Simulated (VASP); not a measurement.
Consider the following.

```
TaAs
1.0
   -1.75625     1.75625     5.98530
    1.75625    -1.75625     5.98530
    1.75625     1.75625    -5.98530
Ta As
2 2
Direct
  0.49997   0.99997   0.50000
  0.74997   0.74997   0.00000
  0.08263   0.58263   0.50000
  0.33263   0.33263   0.00000
```

Calculation: LDA (Ceperley-Alder, Perdew-Zunger), VASP's LDA PAW potentials (set 64) (plane waves; VASP). Run with 180 eV cut-off, 6×6×6 Γ-centred mesh shifted by (0.5, 0.5, 0.5), Fermi-Dirac smearing of 0.14 eV, potentials Ta_pv As.

At this cut-off the stress carries a Pulay error, which pulls relaxed volumes low.  Energy and stress use the plane-wave basis of the starting cell.

**Question.** The ions, cell shape and volume are relaxed. Give the cell that the relaxation ends in.

**Answer.** 
```
TaAs
1.0
   -1.69657     1.69657     5.72869
    1.69657    -1.69657     5.72869
    1.69657     1.69657    -5.72869
Ta As
2 2
Direct
  0.50038   0.00038   0.50000
  0.75038   0.75038   0.00000
  0.08222   0.58222   0.50000
  0.33222   0.33222   0.00000
```
Space group I4_1md (109), at a tolerance of 0.03 Å.

**Question.** How do energy and volume change from the first to the last step?

**Answer.** The energy (σ→0) changes by -149.7 meV/atom and the volume by -10.7 %, in 8 ionic steps.

The structure comes from a computed database's TaAs entry, with the cell stretched before the run, so much of the shrinkage only undoes that; how it stands against other phases isn't given here. This run relaxes it. Symmetry was kept, so distortions that lower it aren't found. The k-mesh is coarse (spacing up to 0.44 per Å, 2π included), so the numbers may not be converged in it. The run is one of a series of settings (EDIFFG = -0.01, ENCUT = 180, IBRION = 2, ISIF = 3, NSW = 50, KPOINTS 6×6×6 Γ-centred mesh shifted by (0.5, 0.5, 0.5) against the base run), some of them coarse on purpose.
